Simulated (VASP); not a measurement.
# CrN (Pm-3m) in VASP: single point with PBE-based screened hybrid with 25 % exact exchange

Aim: the single point of CrN with PBE-based screened hybrid with 25 % exact exchange.

Program: VASP 6.6.1. These are calculated values, not measurements. Logs are shortened: lines on timing, memory, paths and dates and some standing lists are left out, and cuts for length are marked.

## (1) The cell of the first run

The structure is cubic, space group Pm-3m (No. 221). Conventional cell: a = 2.478 Å, b = 2.478 Å, c = 2.478 Å, α = 90.00°, β = 90.00°, γ = 90.00°. Within 2.8 Å of Cr (site symmetry m-3m) lie 8 N at 2.15 Å and 6 Cr at 2.48 Å. N (site symmetry m-3m) has 8 Cr at 2.15 Å and 6 N at 2.48 Å within 2.8 Å.

## (2) Single point, PBE-based screened hybrid with 25 % exact exchange, collinear spin, ferromagnetic start

POSCAR reads:

```
CrN
1.0
    2.4782233799      0.0000000000      0.0000000000
    0.0000000000      2.4782233799      0.0000000000
    0.0000000000      0.0000000000      2.4782233799
Cr N
1 1
Direct
    0.0000000000      0.0000000000      0.0000000000
    0.5000000000      0.5000000000      0.5000000000
```

INCAR.step1 reads:

```
PREC = Accurate
ENCUT = 520
EDIFF = 1E-5
ISMEAR = -1
SIGMA = 0.05
LREAL = False
LASPH = True
NELM = 150
ALGO = Normal
ISIF = 2
LWAVE = True
LCHARG = False
ISPIN = 2
MAGMOM = 3 0
LORBIT = 11
LMAXMIX = 4
GGA = PE
NBANDS = 20
```

INCAR.step2 reads:

```
PREC = Accurate
ENCUT = 520
EDIFF = 1E-6
ISMEAR = -1
SIGMA = 0.05
LREAL = False
LASPH = True
NELM = 150
ALGO = Normal
ISIF = 2
LWAVE = False
LCHARG = False
ISPIN = 2
MAGMOM = 3 0
LORBIT = 11
LMAXMIX = 4
GGA = PE
LHFCALC = True
AEXX = 0.25
HFSCREEN = 0.3
PRECFOCK = Normal
ISTART = 1
NBANDS = 20
```

KPOINTS reads:

```
regular mesh
0
Gamma
  5 5 5
```

Potentials or basis: VASP PAW PBE potentials, release 64 (Cr_pv, N).

Started as:

```
$ cat potpaw_PBE.64/Cr_pv/POTCAR potpaw_PBE.64/N/POTCAR > POTCAR
$ cp INCAR.step1 INCAR
$ mpirun -np 1 vasp_std > vasp.out
$ cp INCAR.step2 INCAR
$ mpirun -np 1 vasp_std > vasp.out
```

OUTCAR:

```text
PREC = Accurate
   ENCUT = 520
   EDIFF = 1E-6
   ISMEAR = -1
   LREAL = False
   LASPH = True
   NELM = 150
   ISIF = 2
   ISPIN = 2
   LORBIT = 11
   GGA = PE
   LHFCALC = True
   AEXX = 0.25
   HFSCREEN = 0.3
   PRECFOCK = Normal
   ISTART = 1

 ion  position               nearest neighbor table
   1  0.000  0.000  0.000-   2 2.15   2 2.15   2 2.15   2 2.15   2 2.15   2 2.15   2 2.15   2 2.15

   2  0.500  0.500  0.500-   1 2.15   1 2.15   1 2.15   1 2.15   1 2.15   1 2.15   1 2.15   1 2.15

  LATTYP: Found a simple cubic cell.
 ALAT       =     2.4782233799

  Lattice vectors:

 A1 = (   2.4782233799,   0.0000000000,   0.0000000000)
 A2 = (   0.0000000000,   2.4782233799,   0.0000000000)
 A3 = (   0.0000000000,   0.0000000000,   2.4782233799)

Analysis of symmetry for initial positions (statically):
=====================================================================
 Subroutine PRICEL returns:
 Original cell was already a primitive cell.

 Routine SETGRP: Setting up the symmetry group for a
 simple cubic supercell.

 Subroutine GETGRP returns: Found 48 space group operations
 (whereof 48 operations were pure point group operations)
 out of a pool of 48 trial point group operations.

The static configuration has the point symmetry O_h .

Analysis of symmetry for dynamics (positions and initial velocities):
=====================================================================
 Subroutine PRICEL returns:
 Original cell was already a primitive cell.

 Routine SETGRP: Setting up the symmetry group for a
 simple cubic supercell.

 Subroutine GETGRP returns: Found 48 space group operations
 (whereof 48 operations were pure point group operations)
 out of a pool of 48 trial point group operations.

The dynamic configuration has the point symmetry O_h .

Analysis of structural, dynamic, and magnetic symmetry:
=====================================================================
 Subroutine PRICEL returns:
 Original cell was already a primitive cell.

 Routine SETGRP: Setting up the symmetry group for a
 simple cubic supercell.

 Subroutine GETGRP returns: Found 48 space group operations
 (whereof 48 operations were pure point group operations)
 out of a pool of 48 trial point group operations.

The overall configuration has the point symmetry O_h .

 Subroutine INISYM returns: Found 48 space group operations
 (whereof 48 operations are pure point group operations),
 and found     1 'primitive' translations

----------------------------------------------------------------------------------------

                                     Primitive cell

  volume of cell :      15.2202

  direct lattice vectors                    reciprocal lattice vectors
     2.478223380  0.000000000  0.000000000     0.403514876  0.000000000  0.000000000
     0.000000000  2.478223380  0.000000000     0.000000000  0.403514876  0.000000000
     0.000000000  0.000000000  2.478223380     0.000000000  0.000000000  0.403514876

  length of vectors
     2.478223380  2.478223380  2.478223380     0.403514876  0.403514876  0.403514876

  position of ions in fractional coordinates (direct lattice)
     0.000000000  0.000000000  0.000000000
     0.500000000  0.500000000  0.500000000

  ion indices of the primitive-cell ions
   primitive index   ion index
                 1           1
                 2           2

----------------------------------------------------------------------------------------

 KPOINTS: regular mesh

Automatic generation of k-mesh.
 Grid dimensions read from file:
 generate k-points for:    5    5    5

 Generating k-lattice:

  Cartesian coordinates                     Fractional coordinates (reciprocal lattice)
     0.080702975  0.000000000  0.000000000     0.200000000  0.000000000  0.000000000
     0.000000000  0.080702975  0.000000000     0.000000000  0.200000000  0.000000000
     0.000000000  0.000000000  0.080702975     0.000000000  0.000000000  0.200000000

  Length of vectors
     0.080702975  0.080702975  0.080702975

  Shift w.r.t. Gamma in fractional coordinates (k-lattice)
     0.000000000  0.000000000  0.000000000

 Subroutine IBZKPT returns following result:
 ===========================================

 Found     10 irreducible k-points:

 Following reciprocal coordinates:
            Coordinates               Weight
  0.000000  0.000000  0.000000      1.000000
  0.200000  0.000000  0.000000      6.000000
  0.400000  0.000000  0.000000      6.000000
  0.200000  0.200000  0.000000     12.000000
  0.400000  0.200000  0.000000     24.000000
  0.400000  0.400000  0.000000     12.000000
  0.200000  0.200000  0.200000      8.000000
  0.400000  0.200000  0.200000     24.000000
  0.400000  0.400000  0.200000     24.000000
  0.400000  0.400000  0.400000      8.000000
   k-points           NKPTS =     10   k-points in BZ     NKDIM =    125   number of bands    NBANDS=     20
   number of dos      NEDOS =    301   number of ions     NIONS =      2
   total plane-waves  NPLWV =   5832
   dimension x,y,z NGX =    18 NGY =   18 NGZ =   18
   dimension x,y,z NGXF=    36 NGYF=   36 NGZF=   36
   ions per type =               1   1
   NGX,Y,Z   is equivalent  to a cutoff of  12.07, 12.07, 12.07 a.u.
   NGXF,Y,Z  is equivalent  to a cutoff of  24.15, 24.15, 24.15 a.u.
 SYSTEM =  unknown system
   PREC   = accura    normal or accurate (medium, high low for compatibility)
   ISTART =      1    job   : 0-new  1-cont  2-samecut
   ICHARG =      0    charge: 1-file 2-atom 10-const
   ISPIN  =      2    spin polarized calculation?
   LNONCOLLINEAR =      F non collinear calculations
   LSORBIT =      F    spin-orbit coupling
   LASPH  =      T    aspherical Exc in radial PAW
   ENCUT  =  520.0 eV  38.22 Ry    6.18 a.u.   4.61  4.61  4.61*2*pi/ulx,y,z
   NELM   =    150;   NELMIN=  2; NELMDL=  0     # of ELM steps
   EDIFF  = 0.1E-05   stopping-criterion for ELM
   LREAL  =      F    real-space projection
   EDIFFG = 0.1E-04   stopping-criterion for IOM
   NSW    =      0    number of steps for IOM
   IBRION =     -1    ionic relax: 0-MD 1-quasi-New 2-CG
   NFREE  =      0    steps in history (QN), initial steepest desc. (CG)
   ISIF   =      2    stress and relaxation
   ISYM   =      3    0-nonsym 1-usesym 2-fastsym
   POTIM  = 0.5000    time-step for ionic-motion
   TEBEG  =    0.0;   TEEND  =   0.0 temperature during run
   PSTRESS=    0.0 pullay stress
   NELECT =      17.0000    total number of electrons
   NUPDOWN=      -1.0000    fix difference up-down
   EMIN   =  10.00;   EMAX   =-10.00  energy-range for DOS
   EFERMI =   0.00;   METHOD = LEGACY
   ISMEAR =    -1;   SIGMA  =   0.05  broadening in eV -4-tet -1-fermi 0-gaus
   EFERMI_NEDOS =   21; number of points for ismear=-14 and -15
   IALGO  =     38    algorithm
   IMIX   =      1    mixing-type and parameters
     AMIX     =   0.40;   BMIX     =  1.00
     AMIX_MAG =   1.60;   BMIX_MAG =  1.00
  volume/ion in A,a.u.               =       7.61        51.36
  Fermi-wavevector in a.u.,A,eV,Ry     =   1.698572  3.209836 39.254817  2.885148
  Thomas-Fermi vector in A             =   2.779047
   LORBIT       =     11    0 simple, 1 ext, 2 COOP (PROOUT), +10 PAW based schemes
   GGA     = PE    functional components
   LHFCALC =     T    Hartree Fock is set to
   PRECFOCK=normal    Normal, Fast or Accurate (Low or Medium for compatibility)
   ENCUT4O =  -1.0   cutoff for four orbital integrals eV
   NKREDX  =     1    reduce k-point grid by
   NKREDY  =     1    reduce k-point grid by
   NKREDZ  =     1    reduce k-point grid by
   AEXX    =    0.2500 exact exchange contribution
   HFSCREEN=    0.3000 screening length (either q_TF or 0.3 A-1)
   HFSCREENC=   0.3000 screening length for correlation (either q_TF or 0.3 A-1)
   ENCUTFOCK=  -1.0 apply spherical cutoff to Coloumb kernel
   IVDW    =     0    specifies the selected vdW correction
   LEPSILON=     F    determine dielectric tensor
   LRPA    =     F    only Hartree local field effects (RPA)
 spin polarized calculation
  energy-cutoff  :      520.00
  volume of cell :       15.22
 maximum number of plane-waves:       437
  NGX = 14; NGY = 14; NGZ = 14

 number of electron      16.9999988 magnetization       0.1204425

 Free energy of the ion-electron system (eV)
  ---------------------------------------------------
  ext. energy  EPLUGINS =         0.00000000
  ---------------------------------------------------
  free energy    TOTEN  =       -20.88296035 eV

  energy without entropy =      -20.87586996  energy(sigma->0) =      -20.87941515

 E-fermi :  12.9236     XC(G=0): -11.9080

 val. band max:       12.8986715005   @ k =   0.4000   0.4000   0.2000
 cond. band min:      13.2112612866   @ k =   0.4000   0.4000   0.2000
 fundamental gap:      0.3125897862
 Fermi energy:        12.9235724502

 spin component 1

 k-point     1 :       0.0000    0.0000    0.0000
  band No.  band energies     occupation
      1     -34.7622      1.00000
      2     -34.7622      1.00000
      3     -34.7622      1.00000
      4      -8.1296      1.00000
      5       7.4511      1.00000
      6       7.4511      1.00000
[... 12 lines left out ...]
     19      40.3144      0.00000
[... 190 lines left out ...]
      3     -35.2211      1.00000
      4      -2.8220      1.00000
      5       3.7361      1.00000
      6       3.7361      1.00000
[... 12 lines left out ...]
     19      40.4135      0.00000
     20      41.6859      0.00000
 Fermi energy:        12.9235724502

 spin component 2

 k-point     1 :       0.0000    0.0000    0.0000
  band No.  band energies     occupation
      1     -34.5398      1.00000
      2     -34.5398      1.00000
      3     -34.5398      1.00000
      4      -8.1756      1.00000
      5       7.6815      1.00000
      6       7.6816      1.00000
[... 12 lines left out ...]
     19      40.3436      0.00000
[... 191 lines left out ...]
      4      -2.8921      1.00000
      5       3.7603      1.00000
      6       3.7603      1.00000
[... 12 lines left out ...]
     19      40.4125      0.00000
     20      41.7119      0.00000

------------------------ aborting loop because EDIFF is reached ----------------------------------------

  FORCE on cell =-STRESS in cart. coord.  units (eV):
  Direction    XX          YY          ZZ          XY          YZ          ZX
  --------------------------------------------------------------------------------------
  -------------------------------------------------------------------------------------
  Total       -0.6864473     -0.6864473     -0.6864473      0.0000000     -0.0000000      0.0000000
  in kB      -72.2597426    -72.2597426    -72.2597426      0.0000000     -0.0000000      0.0000000
  external PRESSURE =     -72.2597426 kB  Pullay stress =       0.0000000 kB

 VOLUME and BASIS-vectors are now :
 -----------------------------------------------------------------------------
  energy-cutoff  :      520.00
  volume of cell :       15.22
      direct lattice vectors                 reciprocal lattice vectors
     2.478223380  0.000000000  0.000000000     0.403514876  0.000000000  0.000000000
     0.000000000  2.478223380  0.000000000     0.000000000  0.403514876  0.000000000
     0.000000000  0.000000000  2.478223380     0.000000000  0.000000000  0.403514876

 POSITION                                       TOTAL-FORCE (eV/Angst)
 -----------------------------------------------------------------------------------
      0.00000      0.00000      0.00000         0.000000      0.000000      0.000000
      1.23911      1.23911      1.23911         0.000000      0.000000      0.000000
 -----------------------------------------------------------------------------------
    total drift:                               -0.000001      0.000002      0.000003

  FREE ENERGIE OF THE ION-ELECTRON SYSTEM (eV)
  ---------------------------------------------------
  free  energy   TOTEN  =       -20.8829603454 eV

  energy  without entropy=      -20.8758699566  energy(sigma->0) =      -20.87941515

 total charge

# of ion       s       p       d       tot
------------------------------------------
    1        0.354   6.392   4.321  11.067
    2        1.256   2.458   0.000   3.713
--------------------------------------------------
tot          1.609   8.850   4.321  14.780

 magnetization (x)

# of ion       s       p       d       tot
------------------------------------------
    1       -0.000   0.006   0.147   0.153
    2       -0.002  -0.029   0.000  -0.031
--------------------------------------------------
tot         -0.002  -0.023   0.147   0.122
```

Wall time 31 min (1 thread of AMD EPYC 7R13, shared host); peak memory 0.21 GiB.

Results:

| Property | Result |
| --- | --- |
| Free energy | -20.8830 eV |
| Pressure | -7.2 GPa |
| Net moment | 0.12 μB per cell |
| Site moments | Cr +0.15; N -0.03 μB |
| Valence electrons inside the program's atomic spheres | Cr 11.07; N 3.71 |

Levels at points of the mesh, in eV from the Fermi level:
Spin up:
| k point | band 6 | band 7 | band 8 | band 9 | band 10 | band 11 | band 12 | band 13 |
| --- | --- | --- | --- | --- | --- | --- | --- | --- |
| (0.00, 0.00, 0.00) | -5.47 | -2.02 | -2.02 | -2.02 | 1.07 | 1.07 | 1.07 | 7.90 |
Spin down:
```tsv
k point	band 6	band 7	band 8	band 9	band 10	band 11	band 12	band 13
(0.00, 0.00, 0.00)	-5.24	-2.11	-2.11	-2.11	1.30	1.30	1.30	8.01
```

Caveat: the k points lie up to 0.51 Å⁻¹ apart; the PAW data sets were made with another functional, which shifts forces and pressure a little.
